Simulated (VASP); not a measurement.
The input files of a VASP run:

File POSCAR:
```
HfB
1
    3.1695210000     0.0000000000     0.0000000000
    0.0000000000     3.1695210000     0.0000000000
    0.0000000000     0.0000000000     3.1695210000
Hf B
1 1
Direct
  0.0000000000   0.0000000000   0.0000000000
  0.5000000000   0.5000000000   0.5000000000
```

File KPOINTS:
```
Automatic mesh
0
Gamma
9 9 9
0 0 0
```

**INCAR**
```
SYSTEM = HfB
PREC = Accurate
ENCUT = 520
EDIFF = 1E-6
NELM = 100
ALGO = Normal
LREAL = .FALSE.
LASPH = .TRUE.
ISMEAR = 1
SIGMA = 1.5
GGA = PE
LMAXMIX = 6
LWAVE = .FALSE.
LCHARG = .FALSE.
ISIF = 2
```

POTCAR, in this order: Hf_pv B (PBE.64 set). Program: vasp_std.

What VASP printed:

### standard output
```
 POSCAR found type information on POSCAR HfB
 POSCAR found :  2 types and       2 ions
 Reading from existing POTCAR
 Reading from existing POTCAR
 LDA part: xc-table for (Slater+PW92), standard interpolation
 POSCAR, INCAR and KPOINTS ok, starting setup
 WAVECAR not read
 entering main loop
       N       E                     dE             d eps       ncg     rms          rms(c)
DAV:   1     0.146017194899E+02    0.14602E+02   -0.68024E+03   700   0.113E+03
DAV:   2    -0.166787507061E+02   -0.31280E+02   -0.29925E+02   936   0.181E+02
DAV:   3    -0.177119963324E+02   -0.10332E+01   -0.10124E+01   914   0.237E+01
DAV:   4    -0.177220643833E+02   -0.10068E-01   -0.10057E-01   868   0.226E+00
DAV:   5    -0.177222457045E+02   -0.18132E-03   -0.18219E-03   894   0.216E-01    0.369E+01
DAV:   6    -0.161284185102E+02    0.15938E+01   -0.10355E+01   762   0.146E+01    0.281E+01
DAV:   7    -0.160751464067E+02    0.53272E-01   -0.36050E-01   822   0.445E+00    0.149E+01
DAV:   8    -0.160663032450E+02    0.88432E-02   -0.38297E-02   782   0.184E+00    0.115E+00
DAV:   9    -0.160647432980E+02    0.15599E-02   -0.98074E-03   928   0.505E-01    0.546E-01
DAV:  10    -0.160646280986E+02    0.11520E-03   -0.85772E-04   894   0.218E-01    0.111E-01
DAV:  11    -0.160646233841E+02    0.47145E-05   -0.21211E-05   828   0.442E-02    0.346E-02
DAV:  12    -0.160646217087E+02    0.16754E-05   -0.57005E-06   866   0.202E-02    0.827E-03
DAV:  13    -0.160646218198E+02   -0.11113E-06   -0.25177E-07   418   0.484E-03

 -----------------------------------------------------------------------------
|                                                                             |
|               ----> ADVICE to this user running VASP <----                  |
|                                                                             |
|     Your highest band is occupied at some k-points! Unless you are          |
|     performing a calculation for an insulator or semiconductor, without     |
|     unoccupied bands, you have included TOO FEW BANDS!! Please increase     |
|     the parameter NBANDS in file INCAR to ensure that the highest band      |
|     is unoccupied at all k-points. It is always recommended to include      |
|     a few unoccupied bands to accelerate the convergence of                 |
|     molecular-dynamics runs (even for insulators or semiconductors),        |
|     since the presence of unoccupied bands improves wavefunction            |
|     prediction and helps to suppress 'band-crossings'.                      |
|                                                                             |
 -----------------------------------------------------------------------------

   1 F= -.16064622E+02 E0= -.16006755E+02  d E =-.173601E+00
```

**OUTCAR**
```
------------------------ aborting loop because EDIFF is reached ----------------------------------------
  FORCE on cell =-STRESS in cart. coord.  units (eV):
  Direction    XX          YY          ZZ          XY          YZ          ZX
  --------------------------------------------------------------------------------------
  Total       -4.0235339     -4.0235339     -4.0235339     -0.0000000     -0.0000000      0.0000000
  in kB     -202.4591206   -202.4591206   -202.4591206     -0.0000000     -0.0000000      0.0000000
  external PRESSURE =    -202.4591206 kB  Pullay stress =       0.0000000 kB
  volume of cell :       31.84
      direct lattice vectors                 reciprocal lattice vectors
     3.169521000  0.000000000  0.000000000     0.315505087  0.000000000  0.000000000
     0.000000000  3.169521000  0.000000000     0.000000000  0.315505087  0.000000000
     0.000000000  0.000000000  3.169521000     0.000000000  0.000000000  0.315505087
 POSITION                                       TOTAL-FORCE (eV/Angst)
 -----------------------------------------------------------------------------------
      0.00000      0.00000      0.00000         0.000000      0.000000      0.000000
      1.58476      1.58476      1.58476         0.000000      0.000000      0.000000
 -----------------------------------------------------------------------------------
    total drift:                                0.000000      0.000000      0.000000
  FREE ENERGIE OF THE ION-ELECTRON SYSTEM (eV)
  ---------------------------------------------------
  free  energy   TOTEN  =       -16.0646218198 eV

  energy  without entropy=      -15.8910207563  energy(sigma->0) =      -16.00675480
```
(Selected blocks of OUTCAR.)

**Question.** Read the log: what went wrong, and how is it fixed?

**Answer.** The cause: SIGMA is far too large. The run ends without an error. Against the sound run, the energy per atom (σ→0) falls by 0.028 eV/atom; the pressure decreases by 0.02 GPa. To mend it, set SIGMA = 0.1.

The mended run (PBE GGA, plane waves, VASP's PBE PAW potentials (set 64)) converges, and its OSZICAR ends with
```
   1 F= -.15950162E+02 E0= -.15950670E+02  d E =0.152239E-02
```

The structure was generated: HfB was put into the CsCl type (Pm-3m), which need not be its known phase. The cell was not relaxed at this level. The electron count is odd and the run is not spin-polarised, which forces a metal. The warning that the highest band is occupied comes from the large SIGMA, which spreads electrons into high bands: with SIGMA = 0.1 and the same 10 bands it is gone.
